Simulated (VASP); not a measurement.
A convergence study with VASP on CrO2 (rutile): one setting is varied, all else stays as given below, so the limit is that of these other settings. The cell's lengths are 1 % over those of the tabulated start and one atom is moved, so it is off equilibrium.

```yaml
crystal:
  lattice:
    - [4.46420, 0.00000, 0.00000]
    - [0.00000, 4.46420, 0.00000]
    - [0.00000, 0.00000, 2.94920]
  atoms:
    - { symbol: Cr, position: [0.00000, 0.00000, 0.00000], spin: 2.5 }
    - { symbol: Cr, position: [0.50000, 0.50000, 0.50000], spin: 2.5 }
    - { symbol: O, position: [0.30300, 0.30300, 0.00000] }
    - { symbol: O, position: [0.80300, 0.19700, 0.50000] }
    - { symbol: O, position: [0.19700, 0.80300, 0.50000] }
    - { symbol: O, position: [0.71057, 0.69700, 0.00000] }
```

Method: PBE GGA, VASP's PBE PAW potentials (set 64) (plane waves; VASP). The tightest run used: 550 eV cut-off, 8×8×12 Γ-centred mesh, first-order Methfessel-Paxton smearing of 0.10 eV, potentials Cr_pv O.

The moments were started parallel, and other spin orders were not tried in this run.

The settings run are ENCUT = 250; ENCUT = 300; ENCUT = 350; ENCUT = 400; ENCUT = 450; ENCUT = 500; ENCUT = 550. From which on does the energy per atom stay within 0.01 eV/atom of the tightest run?

From ENCUT = 450 on: it is off by 0.0018 there and by no more than 0.01 in any finer run, while ENCUT = 400 is off by 0.0121.
```csv
setting,E (eV/atom),pressure (GPa),largest force (eV/Å),plane waves,difference judged (eV/atom)
ENCUT = 250,-8.6048,-124.61,0.921,552,0.2183
ENCUT = 300,-8.4870,-55.76,0.888,708,0.1004
ENCUT = 350,-8.4191,-24.91,0.889,900,0.0326
ENCUT = 400,-8.3986,-11.33,0.862,1084,0.0121
ENCUT = 450,-8.3884,-5.91,0.852,1298,0.0018
ENCUT = 500,-8.3861,-4.20,0.853,1524,0.0004
ENCUT = 550,-8.3865,-4.06,0.853,1743,0.0000
```

Left out are rungs that failed or repeat a setting and relaxations that didn't move; long series are thinned to 24 rows.

The compound is CrO2 in the rutile structure. The cell was not relaxed at this level, it is distorted from the ideal structure.
